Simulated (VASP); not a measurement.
# PrS2 (Fm-3m) in VASP: a series of runs

PrS2 is run at these levels: PBE+U; tasks: single point.

Program: VASP 6.6.1. These are calculated values, not measurements. Logs are shortened: lines on timing, memory, paths and dates and some standing lists are left out, and cuts for length are marked.

### Step 1. The cell of the first run

The structure is cubic, space group Fm-3m (No. 225). Conventional cell: a = 6.471 Å, b = 6.471 Å, c = 6.471 Å, α = 90.00°, β = 90.00°, γ = 90.00°. Pr (site symmetry m-3m) has 8 S at 2.80 Å within 3.7 Å. Within 3.7 Å of S (site symmetry -43m) lie 4 Pr at 2.80 Å and 6 S at 3.24 Å.

### Step 2. Single point, PBE+U, collinear spin

Contents of INCAR:

```
SYSTEM = PrS2
PREC = Accurate ; ENCUT = 600
EDIFF = 1E-6 ; ISMEAR = 0
SIGMA = 0.05 ; LREAL = .False.
LASPH = .True. ; NELM = 200
ALGO = Normal ; ISIF = 2
LWAVE = .False. ; LCHARG = .False.
ISPIN = 2 ; MAGMOM = 2.12 -0.05 -0.05
LORBIT = 11 ; LMAXMIX = 6
LDAU = .True. ; LDAUTYPE = 1
LDAUL = 3 -1 ; LDAUU = 8 0
LDAUJ = 0.5 0 ; LDAUPRINT = 1
GGA = PE ; NBANDS = 24
GGA_COMPAT = .False.
```

Contents of KPOINTS:

```
Automatic mesh
0
Gamma
  5 5 5
  0 0 0
```

Contents of POSCAR:

```
PrS2
1.0
    0.0000000000      3.2356275300      3.2356275300
    3.2356275300      0.0000000000      3.2356275300
    3.2356275300      3.2356275300      0.0000000000
Pr S
1 2
Direct
    0.0000000000      0.0000000000      0.0000000000
    0.2500000000      0.2500000000      0.2500000000
    0.7500000000      0.7500000000      0.7500000000
```

Potentials or basis: VASP PAW PBE potentials, release 64 (Pr, S).

The run is started by

```bash
$ cat potpaw_PBE.64/Pr/POTCAR potpaw_PBE.64/S/POTCAR > POTCAR
$ mpirun -np 1 vasp_std > vasp.out
```

OUTCAR:

```text
SYSTEM = PrS2
   PREC = Accurate
   ENCUT = 600
   EDIFF = 1E-6
   ISMEAR = 0
   LREAL = .False.
   LASPH = .True.
   NELM = 200
   ISIF = 2
   ISPIN = 2
   LORBIT = 11
   GGA = PE

 ion  position               nearest neighbor table
   1  0.000  0.000  0.000-   3 2.80   3 2.80   3 2.80   2 2.80   2 2.80   2 2.80   3 2.80   2 2.80

   2  0.250  0.250  0.250-   1 2.80   1 2.80   1 2.80   1 2.80
   3  0.750  0.750  0.750-   1 2.80   1 2.80   1 2.80   1 2.80

  LATTYP: Found a face centered cubic cell.
 ALAT       =     6.4712550600

  Lattice vectors:

 A1 = (   0.0000000000,   3.2356275300,   3.2356275300)
 A2 = (   3.2356275300,   0.0000000000,   3.2356275300)
 A3 = (   3.2356275300,   3.2356275300,   0.0000000000)

Analysis of symmetry for initial positions (statically):
=====================================================================
 Subroutine PRICEL returns:
 Original cell was already a primitive cell.

 Routine SETGRP: Setting up the symmetry group for a
 face centered cubic supercell.

 Subroutine GETGRP returns: Found 48 space group operations
 (whereof 48 operations were pure point group operations)
 out of a pool of 48 trial point group operations.

The static configuration has the point symmetry O_h .

Analysis of symmetry for dynamics (positions and initial velocities):
=====================================================================
 Subroutine PRICEL returns:
 Original cell was already a primitive cell.

 Routine SETGRP: Setting up the symmetry group for a
 face centered cubic supercell.

 Subroutine GETGRP returns: Found 48 space group operations
 (whereof 48 operations were pure point group operations)
 out of a pool of 48 trial point group operations.

The dynamic configuration has the point symmetry O_h .

Analysis of structural, dynamic, and magnetic symmetry:
=====================================================================
 Subroutine PRICEL returns:
 Original cell was already a primitive cell.

 Routine SETGRP: Setting up the symmetry group for a
 face centered cubic supercell.

 Subroutine GETGRP returns: Found 48 space group operations
 (whereof 48 operations were pure point group operations)
 out of a pool of 48 trial point group operations.

The overall configuration has the point symmetry O_h .

 Subroutine INISYM returns: Found 48 space group operations
 (whereof 48 operations are pure point group operations),
 and found     1 'primitive' translations

----------------------------------------------------------------------------------------

                                     Primitive cell

  volume of cell :      67.7494

  direct lattice vectors                    reciprocal lattice vectors
     0.000000000  3.235627530  3.235627530    -0.154529530  0.154529530  0.154529530
     3.235627530  0.000000000  3.235627530     0.154529530 -0.154529530  0.154529530
     3.235627530  3.235627530  0.000000000     0.154529530  0.154529530 -0.154529530

  length of vectors
     4.575868336  4.575868336  4.575868336     0.267652996  0.267652996  0.267652996

[... 123 lines left out ...]
 -0.0000 -0.0000 -0.0000 -0.0000  0.0000  0.0027  0.0000
 -0.0000 -0.0000  0.0000  0.0000 -0.0007  0.0000  0.0036

spin component  2

  0.2715  0.0000 -0.3457  0.0000 -0.0000  0.0000  0.0000
  0.0000  0.0104 -0.0000  0.0000 -0.0000  0.0000  0.0000
 -0.3457 -0.0000  0.4500 -0.0000  0.0000  0.0000 -0.0000
  0.0000  0.0000 -0.0000  0.0037 -0.0000  0.0000 -0.0000
 -0.0000 -0.0000  0.0000 -0.0000  0.4500  0.0000  0.3457
  0.0000  0.0000  0.0000  0.0000  0.0000  0.7178 -0.0000
  0.0000  0.0000 -0.0000 -0.0000  0.3457 -0.0000  0.2715

 occupancies and eigenvectors

  o =  0.0027  v = -0.0000  0.0000  0.0000  0.0000  0.0000  1.0000  0.0000  0.0000  0.0000  0.0000  0.0000  0.0000  0.0000  0.0000      0.0000  0.0000  0.0000  0.0000  0.0000  0.0000  0.0000  0.0000  0.0000  0.0000  0.0000  0.0000  0.0000  0.0000
  o =  0.0027  v =  0.0007 -0.0000 -0.0009  0.0000  0.7906 -0.0000  0.6124  0.0000  0.0000  0.0000  0.0000  0.0000  0.0000  0.0000      0.0000  0.0000  0.0000  0.0000  0.0000  0.0000  0.0000  0.0000  0.0000  0.0000  0.0000  0.0000  0.0000  0.0000
  o =  0.0027  v =  0.6124  0.0000 -0.7906  0.0000 -0.0009  0.0000 -0.0007  0.0000  0.0000  0.0000  0.0000  0.0000  0.0000  0.0000      0.0000  0.0000  0.0000  0.0000  0.0000  0.0000  0.0000  0.0000  0.0000  0.0000  0.0000  0.0000  0.0000  0.0000
  o =  0.0037  v =  0.0000  0.0000  0.0000  0.0000  0.0000  0.0000  0.0000  0.0000  0.0000 -0.0000 -1.0000 -0.0005  0.0000  0.0007      0.0000  0.0000  0.0000  0.0000  0.0000  0.0000  0.0000  0.0000  0.0000  0.0000  0.0000  0.0000  0.0000  0.0000
  o =  0.0037  v =  0.0000  0.0000  0.0000  0.0000  0.0000  0.0000  0.0000 -0.7906  0.0000 -0.6124  0.0000 -0.0000  0.0000  0.0000      0.0000  0.0000  0.0000  0.0000  0.0000  0.0000  0.0000  0.0000  0.0000  0.0000  0.0000  0.0000  0.0000  0.0000
  o =  0.0037  v =  0.0000  0.0000  0.0000  0.0000  0.0000  0.0000  0.0000  0.0000 -0.0000 -0.0000 -0.0009  0.6124 -0.0000 -0.7906      0.0000  0.0000  0.0000  0.0000  0.0000  0.0000  0.0000  0.0000  0.0000  0.0000  0.0000  0.0000  0.0000  0.0000
  o =  0.0042  v =  0.7904 -0.0000  0.6122 -0.0000  0.0124 -0.0000 -0.0160  0.0000  0.0000  0.0000  0.0000  0.0000  0.0000  0.0000      0.0000  0.0000  0.0000  0.0000  0.0000  0.0000  0.0000  0.0000  0.0000  0.0000  0.0000  0.0000  0.0000  0.0000
  o =  0.0042  v = -0.0160  0.0000 -0.0124  0.0000  0.6122 -0.0000 -0.7904  0.0000  0.0000  0.0000  0.0000  0.0000  0.0000  0.0000      0.0000  0.0000  0.0000  0.0000  0.0000  0.0000  0.0000  0.0000  0.0000  0.0000  0.0000  0.0000  0.0000  0.0000
  o =  0.0042  v = -0.0000 -0.0000 -0.0000 -1.0000  0.0000  0.0000 -0.0000  0.0000  0.0000  0.0000  0.0000  0.0000  0.0000  0.0000      0.0000  0.0000  0.0000  0.0000  0.0000  0.0000  0.0000  0.0000  0.0000  0.0000  0.0000  0.0000  0.0000  0.0000
  o =  0.0104  v =  0.0000  0.0000  0.0000  0.0000  0.0000  0.0000  0.0000  0.0000  1.0000 -0.0000  0.0000  0.0000 -0.0000 -0.0000      0.0000  0.0000  0.0000  0.0000  0.0000  0.0000  0.0000  0.0000  0.0000  0.0000  0.0000  0.0000  0.0000  0.0000
  o =  0.0166  v = -0.0000  1.0000 -0.0000  0.0000 -0.0000 -0.0000  0.0000  0.0000  0.0000  0.0000  0.0000  0.0000  0.0000  0.0000      0.0000  0.0000  0.0000  0.0000  0.0000  0.0000  0.0000  0.0000  0.0000  0.0000  0.0000  0.0000  0.0000  0.0000
  o =  0.7178  v =  0.0000  0.0000  0.0000  0.0000  0.0000  0.0000  0.0000 -0.6124  0.0000  0.7906 -0.0000  0.0000 -0.0000 -0.0000      0.0000  0.0000  0.0000  0.0000  0.0000  0.0000  0.0000  0.0000  0.0000  0.0000  0.0000  0.0000  0.0000  0.0000
  o =  0.7178  v =  0.0000  0.0000  0.0000  0.0000  0.0000  0.0000  0.0000  0.0000  0.0000  0.0000 -0.0000  0.7906  0.0000  0.6124      0.0000  0.0000  0.0000  0.0000  0.0000  0.0000  0.0000  0.0000  0.0000  0.0000  0.0000  0.0000  0.0000  0.0000
  o =  0.7178  v =  0.0000  0.0000  0.0000  0.0000  0.0000  0.0000  0.0000  0.0000 -0.0000  0.0000  0.0000 -0.0000  1.0000 -0.0000      0.0000  0.0000  0.0000  0.0000  0.0000  0.0000  0.0000  0.0000  0.0000  0.0000  0.0000  0.0000  0.0000  0.0000

 number of electron      25.0000004 magnetization      -1.6244259

 Free energy of the ion-electron system (eV)
  ---------------------------------------------------
  ext. energy  EPLUGINS =         0.00000000
  ---------------------------------------------------
  free energy    TOTEN  =       -15.08774377 eV

  energy without entropy =      -15.07637443  energy(sigma->0) =      -15.08205910

 E-fermi :   4.9233     XC(G=0):  -9.9934

 val. band max:        4.8958477218   @ k =  -0.4000   0.4000   0.0000
 cond. band min:       4.9239532298   @ k =   0.2000   0.0000   0.0000
 fundamental gap:      0.0281055080
 Fermi energy:         4.9232793382

 spin component 1

 k-point     1 :       0.0000    0.0000    0.0000
  band No.  band energies     occupation
      1     -28.2491      1.00000
      2     -10.6417      1.00000
      3     -10.6416      1.00000
      4     -10.6416      1.00000
      5      -7.7467      1.00000
      6      -5.5630      1.00000
[... 259 lines left out ...]
     23      12.5008      0.00000
     24      12.5053      0.00000
 Fermi energy:         4.9232793382

 spin component 2

 k-point     1 :       0.0000    0.0000    0.0000
  band No.  band energies     occupation
      1     -29.2406      1.00000
      2     -11.3494      1.00000
      3     -11.3494      1.00000
      4     -11.3494      1.00000
      5      -7.5087      1.00000
      6      -5.2398      1.00000
[... 259 lines left out ...]
     23      11.7750      0.00000
     24      12.0069      0.00000

------------------------ aborting loop because EDIFF is reached ----------------------------------------

  FORCE on cell =-STRESS in cart. coord.  units (eV):
  Direction    XX          YY          ZZ          XY          YZ          ZX
  --------------------------------------------------------------------------------------
  -------------------------------------------------------------------------------------
  Total        5.0315068      5.0315068      5.0315068     -0.0000000      0.0000000     -0.0000000
  in kB      118.9879786    118.9879786    118.9879786     -0.0000000      0.0000000     -0.0000000
  external PRESSURE =     118.9879786 kB  Pullay stress =       0.0000000 kB

 VOLUME and BASIS-vectors are now :
 -----------------------------------------------------------------------------
  energy-cutoff  :      600.00
  volume of cell :       67.75
      direct lattice vectors                 reciprocal lattice vectors
     0.000000000  3.235627530  3.235627530    -0.154529530  0.154529530  0.154529530
     3.235627530  0.000000000  3.235627530     0.154529530 -0.154529530  0.154529530
     3.235627530  3.235627530  0.000000000     0.154529530  0.154529530 -0.154529530

 POSITION                                       TOTAL-FORCE (eV/Angst)
 -----------------------------------------------------------------------------------
      0.00000      0.00000      0.00000         0.000000     -0.000000      0.000000
      1.61781      1.61781      1.61781        -0.000000     -0.000000     -0.000000
      4.85344      4.85344      4.85344         0.000000      0.000000      0.000000
 -----------------------------------------------------------------------------------
    total drift:                               -0.000000      0.000000      0.000000

  FREE ENERGIE OF THE ION-ELECTRON SYSTEM (eV)
  ---------------------------------------------------
  free  energy   TOTEN  =       -15.0877437684 eV

  energy  without entropy=      -15.0763744301  energy(sigma->0) =      -15.08205910

 total charge

# of ion       s       p       d       f       tot
--------------------------------------------------
    1        1.967   5.383   0.495   2.209  10.055
    2        1.359   2.381   0.000   0.000   3.740
    3        1.359   2.381   0.000   0.000   3.740
--------------------------------------------------
tot          4.686  10.145   0.495   2.209  17.535

 magnetization (x)

# of ion       s       p       d       f       tot
--------------------------------------------------
    1        0.017   0.053  -0.018  -2.137  -2.084
    2        0.008   0.199   0.000   0.000   0.207
    3        0.008   0.199   0.000   0.000   0.207
--------------------------------------------------
tot          0.033   0.451  -0.018  -2.137  -1.671
```

It took 9.3 min on 1 thread of Intel Xeon 8481C, shared host; peak memory 0.32 GiB.

Results:

```
Free energy                                           : -15.0877 eV
Pressure                                              : 11.9 GPa
Net moment                                            : -1.62 μB per cell
Site moments                                          : Pr -2.08; S +0.21 μB
Valence electrons inside the program's atomic spheres : Pr 10.05; S 3.74
```

Eigenvalues of the final occupation matrices:
```
    site  spin  trace                         eigenvalues
site 1 f     1   0.04  0.00 0.00 0.00 0.00 0.00 0.00 0.02
site 1 f     2   2.17  0.00 0.00 0.00 0.01 0.72 0.72 0.72
```

Caveat: the magnetic or orbital state may not be the lowest; the cell stands under pressure; spin-orbit coupling is left out, which moves the levels of the heavy elements.

[end of part 1 of 2]
